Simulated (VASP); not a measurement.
Input:

```xyz
3
Lattice="4.3971 0.0000 0.0000 -2.1985 3.8080 0.0000 0.0000 0.0000 2.4647" Properties=species:S:1:pos:R:3 pbc="T T T"
P      0.0000     0.0000     0.0000
P      0.0000     2.5386     1.2324
P      2.1985     1.2693     1.2324
```

Computed with PBEsol GGA, VASP's PBE PAW potentials (set 64) (plane waves; VASP 6.6.1). Settings: 480 eV cut-off, 8×8×12 Γ-centred mesh, first-order Methfessel-Paxton smearing of 0.10 eV, potentials P.

Each row applies one change to this cell, which was relaxed at other settings and keeps the small stress of the first row; at a fixed cut-off the stress holds a Pulay part, so it need not integrate to ΔE exactly. Stress is in GPa, positive when the cell is compressed.

```tsv
change	ΔE (meV/atom)	σxx	σyy	σzz	largest shear component, with its sign (GPa)	largest force (eV/Å)
none	0.0	0.05	0.05	1.50	0.00	0.000
atom 1 (P) moved by 0.025 Å along y	0.1	0.08	0.06	1.51	0.00	0.036
atom 3 (P) moved by -0.150 Å along x	?	?	?	?	?	?
atom 3 (P) moved by -0.200 Å along z	-3.2	-0.24	-0.24	1.63	0.00	0.230
isotropic strain of +4.0 %	54.9	-9.76	-9.76	-9.33	0.00	0.000
atom 3 (P) moved by -0.025 Å along z	-0.1	0.06	0.06	1.48	0.00	0.030
atom 1 (P) moved by -0.100 Å along z	?	?	?	?	?	?
isotropic strain of -1.0 %	6.2	3.40	3.40	5.80	0.00	0.000
```

Task: Some entries are withheld; supply them.

Result: 
- atom 3 (P) moved by -0.150 Å along x, ΔE (meV/atom): 6.0
- atom 3 (P) moved by -0.150 Å along x, σxx: 1.81
- atom 3 (P) moved by -0.150 Å along x, σyy: -0.30
- atom 3 (P) moved by -0.150 Å along x, σzz: 3.01
- atom 3 (P) moved by -0.150 Å along x, largest shear component, with its sign (GPa): -0.19
- atom 3 (P) moved by -0.150 Å along x, largest force (eV/Å): 0.188
- atom 1 (P) moved by -0.100 Å along z, ΔE (meV/atom): -4.2
- atom 1 (P) moved by -0.100 Å along z, σxx: 0.06
- atom 1 (P) moved by -0.100 Å along z, σyy: 0.06
- atom 1 (P) moved by -0.100 Å along z, σzz: 1.57
- atom 1 (P) moved by -0.100 Å along z, largest shear component, with its sign (GPa): 0.00
- atom 1 (P) moved by -0.100 Å along z, largest force (eV/Å): 0.242

Failed runs are left out, and for metals the shear rows, which the mesh's noise covers.

The structure was generated: P was put into the omega type (P6/mmm), which need not be its known phase. VASP warned that the highest band is occupied, so more bands are needed.
